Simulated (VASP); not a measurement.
Output of a VASP run:

### OSZICAR
```
       N       E                     dE             d eps       ncg     rms          rms(c)
DAV:   1     0.452900240176E+02    0.45290E+02   -0.90309E+03  5368   0.144E+03
DAV:   2    -0.221054834813E+02   -0.67396E+02   -0.63519E+02  7182   0.280E+02
DAV:   3    -0.247340660315E+02   -0.26286E+01   -0.25813E+01  6932   0.487E+01
DAV:   4    -0.247611590390E+02   -0.27093E-01   -0.26957E-01  6525   0.477E+00
DAV:   5    -0.247617319705E+02   -0.57293E-03   -0.57189E-03  7051   0.499E-01    0.482E+01
DAV:   6    -0.218346482155E+02    0.29271E+01   -0.15692E+01  6409   0.291E+01    0.401E+01
DAV:   7    -0.217751507611E+02    0.59497E-01   -0.73845E-01  6199   0.795E+00    0.263E+01
DAV:   8    -0.217652185591E+02    0.99322E-02   -0.15260E-01  6339   0.377E+00    0.682E+00
DAV:   9    -0.217523396510E+02    0.12879E-01   -0.70372E-02  6500   0.193E+00    0.152E+00
DAV:  10    -0.217519665870E+02    0.37306E-03   -0.21266E-03  6366   0.452E-01    0.439E-01
DAV:  11    -0.217519572658E+02    0.93211E-05   -0.35612E-04  6656   0.161E-01    0.394E-02
DAV:  12    -0.217519541380E+02    0.31279E-05   -0.15250E-05  6434   0.407E-02    0.434E-02
DAV:  13    -0.217519535776E+02    0.56038E-06   -0.96868E-07  6794   0.103E-02    0.187E-03
DAV:  14    -0.217519535673E+02    0.10273E-07   -0.38921E-08  3604   0.189E-03
   1 F= -.21751954E+02 E0= -.21751732E+02  d E =-.663765E-03
```

File OUTCAR:
```
------------------------ aborting loop because EDIFF is reached ----------------------------------------
  FORCE on cell =-STRESS in cart. coord.  units (eV):
  Direction    XX          YY          ZZ          XY          YZ          ZX
  --------------------------------------------------------------------------------------
  Total       -0.0073114      0.0220530     -0.0073114      0.0000000     -0.0000000      0.0000000
  in kB       -0.5026075      1.5159978     -0.5026075      0.0000000     -0.0000000      0.0000000
  external PRESSURE =       0.1702609 kB  Pullay stress =       0.0000000 kB
  volume of cell :       23.31
      direct lattice vectors                 reciprocal lattice vectors
     0.000000000  2.267167237  2.267167237    -0.220539531  0.220539531  0.220539531
     2.267167237  0.000000000  2.267167237     0.220539531 -0.220539531  0.220539531
     2.267167237  2.267167237  0.000000000     0.220539531  0.220539531 -0.220539531
 POSITION                                       TOTAL-FORCE (eV/Angst)
 -----------------------------------------------------------------------------------
      0.00000      0.00000      0.00000         0.000000      0.292105      0.000000
      2.26717      2.29217      2.26717         0.000000     -0.292105      0.000000
 -----------------------------------------------------------------------------------
    total drift:                                0.000000     -0.000081      0.000000
  FREE ENERGIE OF THE ION-ELECTRON SYSTEM (eV)
  ---------------------------------------------------
  free  energy   TOTEN  =       -21.7519535673 eV

  energy  without entropy=      -21.7512898023  energy(sigma->0) =      -21.75173231
```
(Selected blocks of OUTCAR.)

POSCAR:
```
HfN
1
   -0.0000000000     2.2671672367     2.2671672367
    2.2671672367     0.0000000000     2.2671672367
    2.2671672367     2.2671672367    -0.0000000000
Hf N
1 1
Direct
  0.0000000000   0.0000000000   0.0000000000
  0.5055134883   0.4944865117   0.5055134883
```

Reconstruct the remaining input files.

This is not unique; one that fits is the input of the run itself, PBE GGA, plane waves, VASP's PBE PAW potentials (set 64).

INCAR:
```
ALGO = Normal
EDIFF = 1E-7
ENCUT = 600
GGA = PE
ISIF = 2
ISMEAR = 1
LASPH = .True.
LCHARG = .False.
LMAXMIX = 6
LREAL = .False.
LWAVE = .False.
NELM = 100
PREC = Accurate
SIGMA = 0.1
SYSTEM = HfN
```

KPOINTS:
```
Automatic mesh
0
Gamma
14 14 14
0 0 0
```

POTCAR, in this order: Hf_pv N (PBE.64 set). Program: vasp_std.

The compound is HfN in the rock salt structure. This cell was strained or had an atom moved on purpose. The electron count is odd and the run is not spin-polarised, which forces a metal.
